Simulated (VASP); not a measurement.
Data:

```
CsCl
1.0
    0.00000     3.48694     3.48694
    3.48694     0.00000     3.48694
    3.48694     3.48694     0.00000
Cs Cl
1 1
Direct
  0.00000   0.00000   0.00000
  0.50000   0.50000   0.50000
```

Calculation: PBE GGA with D3 dispersion (Becke-Johnson damping), VASP's PBE PAW potentials (set 64) (plane waves; VASP). Run with 400 eV cut-off, 7×7×7 Γ-centred mesh, tetrahedra with Blöchl corrections, potentials Cs_sv Cl.

Task: Predict the energy per atom (σ→0).

Result: 
- energy per atom (σ→0) = -3.481 eV/atom

The absolute energy has meaning only against runs of the same code, potentials and settings.

The structure comes from a measured CsCl entry (Fm-3m) of the Crystallography Open Database, whose conditions weren't checked. It was relaxed first.
